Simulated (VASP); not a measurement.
# SbPb3N (Pm-3m) in VASP: further runs

Runs on SbPb3N. Level: PBE+D3(BJ). Tasks: single point.

Program: VASP 6.6.1. These are calculated values, not measurements. Logs are shortened: lines on timing, memory, paths and dates and some standing lists are left out, and cuts for length are marked.

## 1. The cell of the first run

The structure is cubic, space group Pm-3m (No. 221). The conventional cell has a = 5.007 Å, b = 5.007 Å, c = 5.007 Å, α = 90.00°, β = 90.00°, γ = 90.00°. Within 4.7 Å of Sb (site symmetry m-3m) lie 12 Pb at 3.54 Å and 8 N at 4.34 Å. N (site symmetry m-3m) has 6 Pb at 2.50 Å within 3.3 Å. Pb (site symmetry 4/mmm) has 2 N at 2.50 Å within 3.3 Å.

## 2. Single point, PBE+D3(BJ)

INCAR

```
SYSTEM = SbPb3N
PREC = Accurate
ENCUT = 600
EDIFF = 1E-6
ISMEAR = 0
SIGMA = 0.05
LREAL = .False.
LASPH = .True.
NELM = 120
ALGO = Normal
ISIF = 2
LWAVE = .False.
LCHARG = .True.
GGA = PE
IVDW = 12
LELF = .True.
LVHAR = .True.
NBANDS = 34
GGA_COMPAT = .False.
```

KPOINTS

```
regular mesh
0
Gamma
  4 4 4
  0 0 0
```

POSCAR

```
SbPb3N
1.0
    5.0065623513      0.0000000000      0.0000000000
    0.0000000000      5.0065623513      0.0000000000
    0.0000000000      0.0000000000      5.0065623513
Sb N Pb
1 1 3
Direct
    0.0000000000      0.0000000000      0.0000000000
    0.5000000000      0.5000000000      0.5000000000
    0.5000000000      0.5000000000      0.0000000000
    0.5000000000      0.0000000000      0.5000000000
    0.0000000000      0.5000000000      0.5000000000
```

Potentials or basis: VASP PAW PBE potentials, release 64 (Sb, N, Pb_d).

Command:

```console
cat potpaw_PBE.64/Sb/POTCAR potpaw_PBE.64/N/POTCAR potpaw_PBE.64/Pb_d/POTCAR > POTCAR
mpirun -np 1 vasp_std > vasp.out
```

OUTCAR:

```text
SYSTEM = SbPb3N
   PREC = Accurate
   ENCUT = 600
   EDIFF = 1E-6
   ISMEAR = 0
   LREAL = .False.
   LASPH = .True.
   NELM = 120
   ISIF = 2
   GGA = PE
   IVDW = 12
 IVDW          = 12

 ion  position               nearest neighbor table
   1  0.000  0.000  0.000-   3 3.54   4 3.54   5 3.54   4 3.54   5 3.54   3 3.54   5 3.54   5 3.54
                             3 3.54   4 3.54   4 3.54   3 3.54
   2  0.500  0.500  0.500-   3 2.50   4 2.50   5 2.50   3 2.50   4 2.50   5 2.50
   3  0.500  0.500  0.000-   2 2.50   2 2.50   4 3.54   5 3.54   1 3.54   4 3.54   5 3.54   1 3.54
                             4 3.54   4 3.54   1 3.54   5 3.54   5 3.54   1 3.54
   4  0.500  0.000  0.500-   2 2.50   2 2.50   3 3.54   5 3.54   1 3.54   3 3.54   1 3.54   3 3.54
                             5 3.54   3 3.54   1 3.54   5 3.54   1 3.54   5 3.54
   5  0.000  0.500  0.500-   2 2.50   2 2.50   3 3.54   4 3.54   1 3.54   3 3.54   1 3.54   4 3.54
                             1 3.54   1 3.54   3 3.54   4 3.54   3 3.54   4 3.54

  LATTYP: Found a simple cubic cell.
 ALAT       =     5.0065623513

  Lattice vectors:

 A1 = (   5.0065623513,   0.0000000000,   0.0000000000)
 A2 = (   0.0000000000,   5.0065623513,   0.0000000000)
 A3 = (   0.0000000000,   0.0000000000,   5.0065623513)

Analysis of symmetry for initial positions (statically):
=====================================================================
 Subroutine PRICEL returns:
 Original cell was already a primitive cell.

 Routine SETGRP: Setting up the symmetry group for a
 simple cubic supercell.

 Subroutine GETGRP returns: Found 48 space group operations
 (whereof 48 operations were pure point group operations)
 out of a pool of 48 trial point group operations.

The static configuration has the point symmetry O_h .

Analysis of symmetry for dynamics (positions and initial velocities):
=====================================================================
 Subroutine PRICEL returns:
 Original cell was already a primitive cell.

 Routine SETGRP: Setting up the symmetry group for a
 simple cubic supercell.

 Subroutine GETGRP returns: Found 48 space group operations
 (whereof 48 operations were pure point group operations)
 out of a pool of 48 trial point group operations.

The dynamic configuration has the point symmetry O_h .

 Subroutine INISYM returns: Found 48 space group operations
 (whereof 48 operations are pure point group operations),
 and found     1 'primitive' translations

----------------------------------------------------------------------------------------

                                     Primitive cell

  volume of cell :     125.4928

  direct lattice vectors                    reciprocal lattice vectors
     5.006562351  0.000000000  0.000000000     0.199737850  0.000000000  0.000000000
     0.000000000  5.006562351  0.000000000     0.000000000  0.199737850  0.000000000
     0.000000000  0.000000000  5.006562351     0.000000000  0.000000000  0.199737850

  length of vectors
     5.006562351  5.006562351  5.006562351     0.199737850  0.199737850  0.199737850

  position of ions in fractional coordinates (direct lattice)
     0.000000000  0.000000000  0.000000000
     0.500000000  0.500000000  0.500000000
     0.500000000  0.500000000  0.000000000
     0.500000000  0.000000000  0.500000000
     0.000000000  0.500000000  0.500000000

  ion indices of the primitive-cell ions
   primitive index   ion index
                 1           1
                 2           2
                 3           3
                 4           4
                 5           5

----------------------------------------------------------------------------------------

 KPOINTS: regular mesh

Automatic generation of k-mesh.
 Grid dimensions read from file:
 generate k-points for:    4    4    4

 Generating k-lattice:

  Cartesian coordinates                     Fractional coordinates (reciprocal lattice)
     0.049934463  0.000000000  0.000000000     0.250000000  0.000000000  0.000000000
     0.000000000  0.049934463  0.000000000     0.000000000  0.250000000  0.000000000
     0.000000000  0.000000000  0.049934463     0.000000000  0.000000000  0.250000000

  Length of vectors
     0.049934463  0.049934463  0.049934463

  Shift w.r.t. Gamma in fractional coordinates (k-lattice)
     0.000000000  0.000000000  0.000000000

 Subroutine IBZKPT returns following result:
 ===========================================

 Found     10 irreducible k-points:

 Following reciprocal coordinates:
            Coordinates               Weight
  0.000000  0.000000  0.000000      1.000000
  0.250000  0.000000  0.000000      6.000000
  0.500000  0.000000  0.000000      3.000000
  0.250000  0.250000  0.000000     12.000000
  0.500000  0.250000  0.000000     12.000000
  0.500000  0.500000  0.000000      3.000000
  0.250000  0.250000  0.250000      8.000000
  0.500000  0.250000  0.250000     12.000000
  0.500000  0.500000  0.250000      6.000000
  0.500000  0.500000  0.500000      1.000000
   k-points           NKPTS =     10   k-points in BZ     NKDIM =     10   number of bands    NBANDS=     34
   number of dos      NEDOS =    301   number of ions     NIONS =      5
   total plane-waves  NPLWV =  64000
   dimension x,y,z NGX =    40 NGY =   40 NGZ =   40
   dimension x,y,z NGXF=    80 NGYF=   80 NGZF=   80
   ions per type =               1   1   3
   NGX,Y,Z   is equivalent  to a cutoff of  13.28, 13.28, 13.28 a.u.
   NGXF,Y,Z  is equivalent  to a cutoff of  26.56, 26.56, 26.56 a.u.
 SYSTEM =  SbPb3N
   PREC   = accura    normal or accurate (medium, high low for compatibility)
   ISTART =      0    job   : 0-new  1-cont  2-samecut
   ICHARG =      2    charge: 1-file 2-atom 10-const
   ISPIN  =      1    spin polarized calculation?
   LNONCOLLINEAR =      F non collinear calculations
   LSORBIT =      F    spin-orbit coupling
   LASPH  =      T    aspherical Exc in radial PAW
   ENCUT  =  600.0 eV  44.10 Ry    6.64 a.u.  10.00 10.00 10.00*2*pi/ulx,y,z
   NELM   =    120;   NELMIN=  2; NELMDL= -5     # of ELM steps
   EDIFF  = 0.1E-05   stopping-criterion for ELM
   LREAL  =      F    real-space projection
   EDIFFG = 0.1E-04   stopping-criterion for IOM
   NSW    =      0    number of steps for IOM
   IBRION =     -1    ionic relax: 0-MD 1-quasi-New 2-CG
   NFREE  =      0    steps in history (QN), initial steepest desc. (CG)
   ISIF   =      2    stress and relaxation
   ISYM   =      2    0-nonsym 1-usesym 2-fastsym
   POTIM  = 0.5000    time-step for ionic-motion
   TEBEG  =    0.0;   TEEND  =   0.0 temperature during run
   PSTRESS=    0.0 pullay stress
   NELECT =      52.0000    total number of electrons
   NUPDOWN=      -1.0000    fix difference up-down
   EMIN   =  10.00;   EMAX   =-10.00  energy-range for DOS
   EFERMI =   0.00;   METHOD = LEGACY
   ISMEAR =     0;   SIGMA  =   0.05  broadening in eV -4-tet -1-fermi 0-gaus
   EFERMI_NEDOS =   21; number of points for ismear=-14 and -15
   IALGO  =     38    algorithm
   IMIX   =      4    mixing-type and parameters
     AMIX     =   0.40;   BMIX     =  1.00
     AMIX_MAG =   1.60;   BMIX_MAG =  1.00
  volume/ion in A,a.u.               =      25.10       169.37
  Fermi-wavevector in a.u.,A,eV,Ry     =   1.220496  2.306403 20.267377  1.489610
  Thomas-Fermi vector in A             =   2.355711
   LORBIT       =      0    0 simple, 1 ext, 2 COOP (PROOUT), +10 PAW based schemes
   GGA     = PE    functional components
   LHFCALC =     F    Hartree Fock is set to
   AEXX    =    0.0000 exact exchange contribution
   IVDW    =    12    specifies the selected vdW correction
   LEPSILON=     F    determine dielectric tensor
   LRPA    =     F    only Hartree local field effects (RPA)
 non-spin polarized calculation
 Gauss-broadening in eV      SIGMA  =   0.05
  energy-cutoff  :      600.00
  volume of cell :      125.49
 maximum number of plane-waves:      4224
 NGX is ok and might be reduce to    40
   NGX = 19   NGY = 19   NGZ = 19

 number of electron      52.0000015 magnetization

 Free energy of the ion-electron system (eV)
  ---------------------------------------------------
  ext. energy  EPLUGINS =         0.00000000
  ---------------------------------------------------
  free energy    TOTEN  =       -21.01526371 eV

  energy without entropy =      -21.00867149  energy(sigma->0) =      -21.01196760

 E-fermi :   7.4810     XC(G=0): -10.2613

 val. band max:        7.4598332400   @ k =   0.5000   0.5000   0.5000
 cond. band min:       7.4963327723   @ k =   0.5000   0.5000   0.0000
 fundamental gap:      0.0364995323
 Fermi energy:         7.4809682328

 k-point     1 :       0.0000    0.0000    0.0000
  band No.  band energies     occupation
      1     -10.2307      2.00000
      2      -9.8392      2.00000
      3      -9.8392      2.00000
      4      -9.8392      2.00000
      5      -9.8125      2.00000
      6      -9.8125      2.00000
[... 26 lines left out ...]
     33      12.0526      0.00000
     34      12.0526      0.00000

 k-point     2 :       0.2500    0.0000    0.0000
  band No.  band energies     occupation
      1     -10.1356      2.00000
      2      -9.8283      2.00000
      3      -9.8083      2.00000
      4      -9.7980      2.00000
      5      -9.7980      2.00000
      6      -9.7843      2.00000
[... 26 lines left out ...]
     33      12.7730      0.00000
     34      13.4272      0.00000

 k-point     3 :       0.5000    0.0000    0.0000
  band No.  band energies     occupation
      1     -10.0139      2.00000
      2      -9.8146      2.00000
      3      -9.8035      2.00000
      4      -9.7486      2.00000
      5      -9.7486      2.00000
      6      -9.7404      2.00000
[... 26 lines left out ...]
     33      10.5639      0.00000
     34      13.9155      0.00000
[... 186 lines left out ...]
 k-point     9 :       0.5000    0.5000    0.2500
  band No.  band energies     occupation
      1      -9.8242      2.00000
      2      -9.7917      2.00000
      3      -9.7917      2.00000
      4      -9.7709      2.00000
      5      -9.7657      2.00000
      6      -9.7396      2.00000
[... 26 lines left out ...]
     33      12.2815      0.00000
     34      12.4283      0.00000

 k-point    10 :       0.5000    0.5000    0.5000
  band No.  band energies     occupation
      1      -9.8490      2.00000
      2      -9.7935      2.00000
      3      -9.7935      2.00000
      4      -9.7935      2.00000
      5      -9.7728      2.00000
      6      -9.7728      2.00000
[... 26 lines left out ...]
     33      12.6710      0.00000
     34      12.6710      0.00000

------------------------ aborting loop because EDIFF is reached ----------------------------------------

 Edisp (eV)   -1.87506

 E8    (eV) :    -0.8987

  FORCE on cell =-STRESS in cart. coord.  units (eV):
  Direction    XX          YY          ZZ          XY          YZ          ZX
  --------------------------------------------------------------------------------------
  -------------------------------------------------------------------------------------
  Total      -0.04034    -0.04034    -0.04034     0.00000    -0.00000     0.00000
  in kB      -0.51497    -0.51497    -0.51497     0.00000    -0.00000     0.00000
  external pressure =       -0.51 kB  Pullay stress =        0.00 kB

 VOLUME and BASIS-vectors are now :
 -----------------------------------------------------------------------------
  energy-cutoff  :      600.00
  volume of cell :      125.49
      direct lattice vectors                 reciprocal lattice vectors
     5.006562351  0.000000000  0.000000000     0.199737850  0.000000000  0.000000000
     0.000000000  5.006562351  0.000000000     0.000000000  0.199737850  0.000000000
     0.000000000  0.000000000  5.006562351     0.000000000  0.000000000  0.199737850

 POSITION                                       TOTAL-FORCE (eV/Angst)
 -----------------------------------------------------------------------------------
      0.00000      0.00000      0.00000         0.000000      0.000000      0.000000
      2.50328      2.50328      2.50328         0.000000      0.000000      0.000000
      2.50328      2.50328      0.00000         0.000000      0.000000      0.000000
      2.50328      0.00000      2.50328         0.000000      0.000000      0.000000
      0.00000      2.50328      2.50328         0.000000      0.000000      0.000000
 -----------------------------------------------------------------------------------
    total drift:                               -0.000000     -0.000000     -0.000000

  FREE ENERGIE OF THE ION-ELECTRON SYSTEM (eV)
  ---------------------------------------------------
  free  energy   TOTEN  =       -22.8903223676 eV

  energy  without entropy=      -22.8837301491  energy(sigma->0) =      -22.88702626
```

Run time: 1.8 min. Hardware: 1 thread of Intel Xeon (Emerald Rapids), shared host; peak memory 0.27 GiB.

Results:

| Property | Result |
| --- | --- |
| Free energy | -22.8903 eV |
| Pressure | -0.1 GPa |
| Band gap on the k mesh | zero (filled and empty bands touch) |
| Dispersion energy per atom | -0.375 eV |

Caveat: spin-orbit coupling is left out, which moves the levels of the heavy elements.

## 3. Single point, PBE+D3(BJ)

This run uses another cell than the first one, of 23.88 Å³/atom.

INCAR

```
ALGO = Normal
EDIFF = 1E-6
ENCUT = 600
GGA = PE
GGA_COMPAT = False
ISIF = 2
ISMEAR = 0
IVDW = 12
LASPH = True
LCHARG = False
LREAL = False
LWAVE = False
NBANDS = 34
NELM = 120
PREC = Accurate
SIGMA = 0.05
```

KPOINTS

```
k-points
0
Gamma
  4 4 4
```

Edit POSCAR of step 2 so:

```diff
@@ -2,5 +2,5 @@
 1.0
-    5.0065623513      0.0000000000      0.0000000000
-    0.0000000000      5.0065623513      0.0000000000
-    0.0000000000      0.0000000000      5.0065623513
+    4.9239643865      0.0000000000      0.0000000000
+    0.0000000000      4.9239643865      0.0000000000
+    0.0000000000      0.0000000000      4.9239643865
 Sb N Pb
```

Potentials or basis: VASP PAW PBE potentials, release 64 (Sb, N, Pb_d).

Command:

```console
cat potpaw_PBE.64/Sb/POTCAR potpaw_PBE.64/N/POTCAR potpaw_PBE.64/Pb_d/POTCAR > POTCAR
mpirun -np 1 vasp_std > vasp.out
```

It took 62 s on 1 thread of Intel Xeon 8481C, shared host; peak memory 0.28 GiB.

It converged, with:

```
Free energy                : -22.8356 eV
Pressure                   : 3.0 GPa
Band gap on the k mesh     : zero (filled and empty bands touch)
Dispersion energy per atom : -0.394 eV
```

Levels at points of the mesh, in eV from the Fermi level:
| k point | band 22 | band 23 | band 24 | band 25 | band 26 | band 27 | band 28 | band 29 | band 30 | band 31 |
| --- | --- | --- | --- | --- | --- | --- | --- | --- | --- | --- |
| (0.00, 0.00, 0.00) | -5.29 | -5.29 | -1.89 | -1.89 | -1.89 | 1.89 | 1.89 | 1.89 | 4.08 | 4.08 |
| (0.50, 0.00, 0.00) | -4.58 | -2.31 | -2.31 | -0.22 | -0.15 | 0.24 | 0.93 | 0.93 | 2.10 | 2.91 |
| (0.50, 0.50, 0.00) | -2.23 | -2.23 | -1.60 | -1.07 | -0.01 | -0.01 | 0.08 | 0.08 | 2.05 | 4.56 |
| (0.50, 0.50, 0.50) | -4.85 | -4.85 | -0.02 | -0.02 | -0.02 | 0.62 | 3.78 | 3.78 | 3.78 | 5.09 |

Caveat: the cell stands under pressure; spin-orbit coupling is left out, which moves the levels of the heavy elements.

(Continued in part 2 of 2.)

The gap in the log of VASP goes by the Fermi energy; the results here count the filled bands.